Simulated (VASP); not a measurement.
# CrO2: structure and properties in VASP, part 2 of 12

What structure and properties does optB86b-vdW + U give CrO2, and how near are they to the measured ones? The start is a cell from a database of measured crystal structures.

VASP 6.6.1, plane waves and PAW; the level of theory is named at each step.

So far. Step 2 (Magnetic order: ferromagnetic): The k-mesh is coarse for a metal. The PAW data sets were made with PBE, which is usual practice but a small mismatch for other functionals. At this level the cell is under a pressure of 7.1 GPa, so at these settings it is away from equilibrium.

### Step 2. Magnetic order: ferromagnetic (continued)

Level of this step: optB86b-vdW, DFT+U (Cr d 4 eV), spin-polarised from a ferromagnetic start; plane waves and PAW (Cr_pv, O) (VASP).

Force by atom:

| atom | x (eV/Å) | y (eV/Å) | z (eV/Å) | size |
| --- | --- | --- | --- | --- |
| Cr1 | 0.0000 | 0.0000 | 0.0000 | 0.0000 |
| Cr2 | 0.0000 | 0.0000 | 0.0000 | 0.0000 |
| O3 | -0.0581 | -0.0581 | 0.0000 | 0.0821 |
| O4 | 0.0581 | -0.0581 | 0.0000 | 0.0821 |
| O5 | 0.0581 | 0.0581 | 0.0000 | 0.0821 |
| O6 | -0.0581 | 0.0581 | 0.0000 | 0.0821 |

The run ends ferromagnetic with a largest moment of 2.37 μB, and the mesh shows no gap.

### Step 3. Magnetic order: antiferromagnetic within the cell

This step: optB86b-vdW, DFT+U (Cr d 4 eV), spin-polarised from an antiferromagnetic start; plane waves and PAW (Cr_pv, O) (VASP 6.6.1).

Next, a pattern with opposite moments.

INCAR

```
SYSTEM = CrO2
PREC = Accurate
ENCUT = 520
EDIFF = 1E-06
NELM = 100
ISMEAR = 0
SIGMA = 0.05
LREAL = .FALSE.
ALGO = Normal
GGA = MK
AGGAC = 0
LUSE_VDW = .TRUE.
PARAM1 = 0.1234
PARAM2 = 1
LASPH = .TRUE.
NBANDS = 33
ISPIN = 2
MAGMOM = 3 -3 0 0 0 0
LDAU = .TRUE.
LDAUTYPE = 2
LDAUL = 2 -1
LDAUU = 4 0
LDAUJ = 0 0
LDAUPRINT = 1
LMAXMIX = 4
LORBIT = 11
LWAVE = .FALSE.
LCHARG = .FALSE.
KPAR = 8
ISIF = 2
```

POSCAR

```
CrO2
1.0
    4.4210000000      0.0000000000      0.0000000000
    0.0000000000      4.4210000000      0.0000000000
    0.0000000000      0.0000000000      2.9170000000
Cr O
2 4
Direct
    0.0000000000      0.0000000000      0.0000000000
    0.5000000000      0.5000000000      0.5000000000
    0.3010000000      0.3010000000      0.0000000000
    0.1990000000      0.8010000000      0.5000000000
    0.6990000000      0.6990000000      0.0000000000
    0.8010000000      0.1990000000      0.5000000000
```

KPOINTS

```
Automatic mesh
0
Gamma
5 5 8
0 0 0
```

Potentials, in the order of the species: Cr_pv and O (PBE family, release 64).

Command:

```sh
$ mpirun -np 8 vasp_std
```

Output:

```text
[banner, memory and clock lines left out]
running    8 mpi-ranks, on    1 nodes
 distrk:  each k-point on    1 cores,    8 groups
 distr:  one band on    1 cores,    1 groups

 POSCAR found type information on POSCAR CrO
 POSCAR found :  2 types and       6 ions
 [... a notice as in an earlier step ...]

 [... a notice as in an earlier step ...]

 [... a notice as in an earlier step ...]

 LDA part: xc-table for (Slater+PW92), standard interpolation
 POSCAR, INCAR and KPOINTS ok, starting setup
 FFT: planning ... GRIDC
 FFT: planning ... GRID_SOFT
 FFT: planning ... GRID
 WAVECAR not read
 entering main loop
       N       E                     dE             d eps       ncg     rms          rms(c)
DAV:   1     0.620060618656E+03    0.62006E+03   -0.26305E+04  3960   0.164E+03
DAV:   2     0.852529647748E+01   -0.61154E+03   -0.56064E+03  4361   0.489E+02
DAV:   3    -0.449331949166E+02   -0.53458E+02   -0.52260E+02  4179   0.157E+02
DAV:   4    -0.460450473324E+02   -0.11119E+01   -0.11049E+01  4735   0.229E+01
DAV:   5    -0.460772339689E+02   -0.32187E-01   -0.32175E-01  5102   0.355E+00    0.423E+01
DAV:   6    -0.368066593120E+02    0.92706E+01   -0.87145E+01  4493   0.935E+01    0.334E+01
DAV:   7    -0.325098241796E+02    0.42968E+01   -0.28493E+01  4554   0.785E+01    0.179E+01
DAV:   8    -0.319948227508E+02    0.51500E+00   -0.34180E+00  4275   0.169E+01    0.887E+00
DAV:   9    -0.317376894701E+02    0.25713E+00   -0.96203E-01  5421   0.146E+01    0.394E+00
DAV:  10    -0.317987856257E+02   -0.61096E-01   -0.24994E-01  4670   0.583E+00    0.224E+00
DAV:  11    -0.318181889944E+02   -0.19403E-01   -0.36086E-02  4454   0.210E+00    0.124E+00
DAV:  12    -0.318233706563E+02   -0.51817E-02   -0.59018E-03  5042   0.678E-01    0.459E-01
DAV:  13    -0.318245384811E+02   -0.11678E-02   -0.90290E-04  4516   0.301E-01    0.226E-01
DAV:  14    -0.318248296276E+02   -0.29115E-03   -0.19041E-04  4734   0.123E-01    0.962E-02
DAV:  15    -0.318250119201E+02   -0.18229E-03   -0.66798E-05  4360   0.728E-02    0.573E-02
DAV:  16    -0.318250733475E+02   -0.61427E-04   -0.38879E-05  4198   0.807E-02    0.239E-02
DAV:  17    -0.318250754476E+02   -0.21000E-05   -0.17916E-05  4010   0.328E-02    0.115E-02
DAV:  18    -0.318250761813E+02   -0.73377E-06   -0.12009E-06  3025   0.813E-03
   1 F= -.31825076E+02 E0= -.31825076E+02  d E =-.157535E-07  mag=     0.0000
```

It took 52 s on 8 MPI ranks of Intel Xeon 6975P-C (Granite Rapids), shared host; peak memory 3.6 GiB.

From OUTCAR (step 3):

```text
 Found     30 irreducible k-points:

   k-points           NKPTS =     30   k-points in BZ     NKDIM =     30   number of bands    NBANDS=     33

   NELECT =      48.0000    total number of electrons

atom =   1  type =  1  l = 2

 onsite density matrix

spin component  1

  0.6171  0.0000  0.2632  0.0000  0.0000
  0.0000  0.6710  0.0000  0.2850  0.0000
  0.2632  0.0000  0.7559  0.0000  0.0000
  0.0000  0.2850  0.0000  0.6710  0.0000
  0.0000  0.0000  0.0000  0.0000  0.2735

spin component  2

  0.2683  0.0000 -0.1227  0.0000 -0.0000
  0.0000  0.2076  0.0000 -0.1153  0.0000
 -0.1227  0.0000  0.1415  0.0000 -0.0000
  0.0000 -0.1153  0.0000  0.2076  0.0000
 -0.0000  0.0000 -0.0000  0.0000  0.1588

 occupancies and eigenvectors

  o =  0.0669  v =  0.0000  0.0000  0.0000  0.0000  0.0000 -0.5200  0.0000 -0.8541  0.0000 -0.0000      0.0000  0.0000  0.0000  0.0000  0.0000  0.0000  0.0000  0.0000  0.0000  0.0000
  o =  0.0923  v =  0.0000  0.0000  0.0000  0.0000  0.0000 -0.0000 -0.7071 -0.0000 -0.7071  0.0000      0.0000  0.0000  0.0000  0.0000  0.0000  0.0000  0.0000  0.0000  0.0000  0.0000
  o =  0.1588  v =  0.0000  0.0000  0.0000  0.0000  0.0000 -0.0000  0.0000 -0.0000  0.0000  1.0000      0.0000  0.0000  0.0000  0.0000  0.0000  0.0000  0.0000  0.0000  0.0000  0.0000
  o =  0.2735  v =  0.0000 -0.0000 -0.0000  0.0000  1.0000  0.0000  0.0000  0.0000  0.0000  0.0000      0.0000  0.0000  0.0000  0.0000  0.0000  0.0000  0.0000  0.0000  0.0000  0.0000
  o =  0.3228  v =  0.0000  0.0000  0.0000  0.0000  0.0000  0.0000 -0.7071 -0.0000  0.7071 -0.0000      0.0000  0.0000  0.0000  0.0000  0.0000  0.0000  0.0000  0.0000  0.0000  0.0000
  o =  0.3430  v =  0.0000  0.0000  0.0000  0.0000  0.0000 -0.8541 -0.0000  0.5200  0.0000 -0.0000      0.0000  0.0000  0.0000  0.0000  0.0000  0.0000  0.0000  0.0000  0.0000  0.0000
  o =  0.3860  v =  0.0000  0.7071  0.0000 -0.7071  0.0000  0.0000  0.0000  0.0000  0.0000  0.0000      0.0000  0.0000  0.0000  0.0000  0.0000  0.0000  0.0000  0.0000  0.0000  0.0000
  o =  0.4143  v = -0.7921  0.0000  0.6104  0.0000  0.0000  0.0000  0.0000  0.0000  0.0000  0.0000      0.0000  0.0000  0.0000  0.0000  0.0000  0.0000  0.0000  0.0000  0.0000  0.0000
  o =  0.9560  v =  0.0000 -0.7071  0.0000 -0.7071 -0.0000  0.0000  0.0000  0.0000  0.0000  0.0000      0.0000  0.0000  0.0000  0.0000  0.0000  0.0000  0.0000  0.0000  0.0000  0.0000
  o =  0.9587  v = -0.6104  0.0000 -0.7921  0.0000 -0.0000  0.0000  0.0000  0.0000  0.0000  0.0000      0.0000  0.0000  0.0000  0.0000  0.0000  0.0000  0.0000  0.0000  0.0000  0.0000

atom =   2  type =  1  l = 2

 onsite density matrix

spin component  1

  0.2683  0.0000  0.1227  0.0000  0.0000
  0.0000  0.2076  0.0000  0.1153  0.0000
  0.1227  0.0000  0.1415  0.0000  0.0000
  0.0000  0.1153  0.0000  0.2076  0.0000
  0.0000  0.0000  0.0000  0.0000  0.1588

spin component  2

  0.6171  0.0000 -0.2632  0.0000 -0.0000
  0.0000  0.6710  0.0000 -0.2850  0.0000
 -0.2632  0.0000  0.7559  0.0000  0.0000
  0.0000 -0.2850  0.0000  0.6710  0.0000
 -0.0000  0.0000  0.0000  0.0000  0.2735

 occupancies and eigenvectors

  o =  0.0669  v = -0.5200  0.0000  0.8541  0.0000 -0.0000  0.0000  0.0000  0.0000  0.0000  0.0000      0.0000  0.0000  0.0000  0.0000  0.0000  0.0000  0.0000  0.0000  0.0000  0.0000
  o =  0.0923  v =  0.0000  0.7071  0.0000 -0.7071  0.0000  0.0000  0.0000  0.0000  0.0000  0.0000      0.0000  0.0000  0.0000  0.0000  0.0000  0.0000  0.0000  0.0000  0.0000  0.0000
  o =  0.1588  v = -0.0000 -0.0000  0.0000  0.0000  1.0000  0.0000  0.0000  0.0000  0.0000  0.0000      0.0000  0.0000  0.0000  0.0000  0.0000  0.0000  0.0000  0.0000  0.0000  0.0000
  o =  0.2735  v =  0.0000  0.0000  0.0000  0.0000  0.0000  0.0000 -0.0000  0.0000  0.0000 -1.0000      0.0000  0.0000  0.0000  0.0000  0.0000  0.0000  0.0000  0.0000  0.0000  0.0000
  o =  0.3228  v =  0.0000 -0.7071  0.0000 -0.7071 -0.0000  0.0000  0.0000  0.0000  0.0000  0.0000      0.0000  0.0000  0.0000  0.0000  0.0000  0.0000  0.0000  0.0000  0.0000  0.0000
  o =  0.3430  v = -0.8541  0.0000 -0.5200  0.0000 -0.0000  0.0000  0.0000  0.0000  0.0000  0.0000      0.0000  0.0000  0.0000  0.0000  0.0000  0.0000  0.0000  0.0000  0.0000  0.0000
  o =  0.3860  v =  0.0000  0.0000  0.0000  0.0000  0.0000  0.0000  0.7071  0.0000  0.7071 -0.0000      0.0000  0.0000  0.0000  0.0000  0.0000  0.0000  0.0000  0.0000  0.0000  0.0000
  o =  0.4143  v =  0.0000  0.0000  0.0000  0.0000  0.0000 -0.7921 -0.0000 -0.6104  0.0000 -0.0000      0.0000  0.0000  0.0000  0.0000  0.0000  0.0000  0.0000  0.0000  0.0000  0.0000
  o =  0.9560  v =  0.0000  0.0000  0.0000  0.0000  0.0000  0.0000  0.7071  0.0000 -0.7071 -0.0000      0.0000  0.0000  0.0000  0.0000  0.0000  0.0000  0.0000  0.0000  0.0000  0.0000
  o =  0.9587  v =  0.0000  0.0000  0.0000  0.0000  0.0000 -0.6104  0.0000  0.7921  0.0000  0.0000      0.0000  0.0000  0.0000  0.0000  0.0000  0.0000  0.0000  0.0000  0.0000  0.0000

 E-fermi :   5.3542

 spin component 1
 k-point     1 :       0.0000    0.0000    0.0000
  band No.  band energies     occupation
    ...
     20       2.7694      1.00000
     21       4.0349      1.00000
     22       4.4186      1.00000
     23       4.4562      1.00000
     24       4.9677      1.00000
     25       5.6361      0.00000
     26       6.8445      0.00000
     27       7.5752      0.00000
     28       7.9170      0.00000
     29       8.3710      0.00000
    ...

 k-point     2 :       0.2000    0.0000    0.0000
  band No.  band energies     occupation
    ...
     20       2.9172      1.00000
     21       3.7311      1.00000
     22       4.0500      1.00000
     23       4.1298      1.00000
     24       4.7925      1.00000
     25       5.9431      0.00000
     26       7.4205      0.00000
     27       7.8397      0.00000
     28       8.0384      0.00000
     29       8.2579      0.00000
    ...

 k-point     3 :       0.4000    0.0000    0.0000
  band No.  band energies     occupation
    ...
     20       2.9442      1.00000
     21       3.1993      1.00000
     22       3.9953      1.00000
     23       4.1499      1.00000
     24       4.3491      1.00000
     25       6.2975      0.00000
     26       7.8918      0.00000
     27       8.0197      0.00000
     28       8.4402      0.00000
     29       8.7287      0.00000
    ...

 k-point     4 :       0.2000    0.2000    0.0000
  band No.  band energies     occupation
    ...
     20       3.0637      1.00000
     21       3.2916      1.00000
     22       3.7876      1.00000
     23       4.3171      1.00000
     24       4.6050      1.00000
     25       6.2322      0.00000
     26       7.5733      0.00000
     27       7.7878      0.00000
     28       8.1440      0.00000
     29       8.2241      0.00000
    ...

Total vdW correction in eV:      8.5815626

  Total        1.4843152      1.4843152      3.5121979      0.0000000      0.0000000      0.0000000
  in kB       41.7118305     41.7118305     98.6988516      0.0000000      0.0000000      0.0000000
  external PRESSURE =      60.7075042 kB  Pullay stress =       0.0000000 kB

 POSITION                                       TOTAL-FORCE (eV/Angst)
 -----------------------------------------------------------------------------------
      0.00000      0.00000      0.00000        -0.000000     -0.000000      0.000000
      2.21050      2.21050      1.45850        -0.000000     -0.000000      0.000000
      1.33072      1.33072      0.00000        -0.226248     -0.226248      0.000000
      0.87978      3.54122      1.45850         0.226248     -0.226248      0.000000
      3.09028      3.09028      0.00000         0.226248      0.226248     -0.000000
      3.54122      0.87978      1.45850        -0.226248      0.226248     -0.000000
 -----------------------------------------------------------------------------------
    total drift:                                0.000000      0.000000      0.000000

  FREE ENERGIE OF THE ION-ELECTRON SYSTEM (eV)
  ---------------------------------------------------
  free  energy   TOTEN  =       -31.8250761813 eV

  energy  without entropy=      -31.8250761656  energy(sigma->0) =      -31.82507617

Total vdW correction in eV:      8.5816864

 total charge
# of ion       s       p       d       tot
------------------------------------------
    1        0.368   6.480   3.936  10.783
    2        0.368   6.480   3.936  10.783
    3        1.564   3.487   0.000   5.051
    4        1.564   3.487   0.000   5.051
    5        1.564   3.487   0.000   5.051
    6        1.564   3.487   0.000   5.051
--------------------------------------------------
tot          6.993  26.906   7.872  41.771

 magnetization (x)
# of ion       s       p       d       tot
------------------------------------------
    1        0.009   0.018   2.002   2.029
    2       -0.009  -0.018  -2.002  -2.029
    3        0.000  -0.018   0.000  -0.018
    4       -0.000   0.018   0.000   0.018
    5        0.000  -0.018   0.000  -0.018
    6       -0.000   0.018   0.000   0.018
--------------------------------------------------
tot          0.000   0.000   0.000   0.000

[... 8 parts as in an earlier step ...]

[... 7 further parts left out ...]
```

The gap is read on the k-mesh alone, so it is an upper bound where the band edges lie off the mesh. At this level the cell is under a pressure of 6.1 GPa, so at these settings it is away from equilibrium.

Numbers from this step:

* electronic steps: 18
* bands: 33
* free energy (TOTEN): -31.83 eV
* Fermi energy: 5.354 eV
* pressure: 6.071 GPa
* metallic: no
* valence top at k: 0, 0, 0.5
* conduction bottom at k: 0.4, 0, 0.5
* least direct gap at k: 0, 0, 0
* gap on the k-mesh: 0.3256 eV
* least direct gap on the k-mesh: 0.6684 eV

Spin moment in the PAW sphere by atom:

```
atom  spin moment in the PAW sphere (μB)
 Cr1                                2.03
 Cr2                               -2.03
  O3                               -0.02
  O4                                0.02
  O5                               -0.02
  O6                                0.02
```

Force by atom:

| atom | x (eV/Å) | y (eV/Å) | z (eV/Å) | size |
| --- | --- | --- | --- | --- |
| Cr1 | 0.000 | 0.000 | 0.000 | 0.000 |
| Cr2 | 0.000 | 0.000 | 0.000 | 0.000 |
| O3 | -0.226 | -0.226 | 0.000 | 0.320 |
| O4 | 0.226 | -0.226 | 0.000 | 0.320 |
| O5 | 0.226 | 0.226 | 0.000 | 0.320 |
| O6 | -0.226 | 0.226 | 0.000 | 0.320 |

The energy lies +54.2 meV an atom from the first pattern. The run ends antiferromagnetic with a largest moment of 2.03 μB, and the mesh shows a gap of 0.33 eV.

(Part 2 of 12 ends here.)

[Lines on the potential files, build, host, timing and source positions are cut from VASP's logs without a mark.]

[Logs are printed without paths, hosts, clocks, repeated set-up lines and the standing remarks that a program may print on its own settings, such as how far it seeks lower states.]

[Hosts, paths, dates, database ids (printed as entryN), source tags and the programs' standing remarks are cut or masked in the printed files.]

[A measured line is paired with the nearest computed mode of its activity, which favours agreement.]

[In band tables of VASP the shares of atoms and orbitals are scaled to a sum of 1 inside the atoms' spheres.]
